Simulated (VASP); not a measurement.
Level of theory: PBEsol GGA, VASP's PBE PAW potentials (set 64) (plane waves; VASP).

A VASP calculation is set up with these files.

POSCAR:
```
GdS
1.0
  0.0000000000   2.7956000000   2.7956000000
  2.7956000000   0.0000000000   2.7956000000
  2.7956000000   2.7956000000   0.0000000000
Gd S
1 1
Cart
  0.0000000000   0.0000000000   0.0000000000
  2.7956000000   2.7956000000   2.7956000000
```

**INCAR**
```
LMAXMIX = 6
ISMEAR = 1
ALGO = Normal   # blocked Davidson
EDIFFG = -0.01   # ionic stop
ISIF = 3   # ions, shape and volume
NELM = 100
ENCUT = 400   # plane-wave cut-off (eV)
EDIFF = 1E-6
GGA = PS   # PBEsol
LWAVE = .FALSE.
LORBIT = 10
ISPIN = 2   # spin-polarised
SYSTEM = GdS
LCHARG = .FALSE.
LASPH = .TRUE.   # aspherical one-centre terms
SIGMA = 0.1
LREAL = .FALSE.
IBRION = 2
PREC = Accurate
NSW = 60
```

File KPOINTS:
```
Automatic
0
gamma
10 10 10
0 0 0
```

POTCAR, in this order: Gd_3 S (PBE.64 set). Program: vasp_std. The INCAR's MAGMOM line is left out here; it sets 0 on Gd and -0.04 μB on S.

The 4f electrons are frozen in the core of the lanthanide potential, so 4f levels, which can set the real gap, and their magnetism are missing. Energy and stress use the plane-wave basis of the starting cell. The run allows spin polarisation but starts from moments near zero, and no larger starting moments were tried here.

Task: Predict the energy per atom (σ→0), cell moment, volume per atom, band gap (on the k-mesh).

Result: 
```yaml
energy per atom (σ→0): -6.845 eV/atom
cell_moment: 0.00 μB
band gap (on the k-mesh): none (metal, semimetal or under 0.01 eV)
volume_per_atom: 20.90 Å³/atom
```

### OSZICAR
```
...
DAV:   1    -0.137738752091E+02   -0.10769E+00   -0.18845E+00  2080   0.113E+01    0.274E+00
DAV:   2    -0.137103942186E+02    0.63481E-01   -0.94389E-02  2257   0.241E+00    0.140E+00
DAV:   3    -0.136901602052E+02    0.20234E-01   -0.54154E-02  2293   0.182E+00    0.584E-01
DAV:   4    -0.136897247150E+02    0.43549E-03   -0.17079E-03  2924   0.382E-01    0.384E-01
DAV:   5    -0.136896768362E+02    0.47879E-04   -0.26065E-04  2675   0.138E-01    0.837E-02
DAV:   6    -0.136896615849E+02    0.15251E-04   -0.44900E-05  2434   0.453E-02    0.130E-02
DAV:   7    -0.136896613361E+02    0.24885E-06   -0.88736E-07  1749   0.890E-03
   3 F= -.13689661E+02 E0= -.13689448E+02  d E =-.263774E-01  mag=     0.0000
```

The structure comes from a computed database's GdS entry (Fm-3m); how it stands against other phases isn't given here. This run relaxes it. Symmetry was kept, so distortions that lower it aren't found.
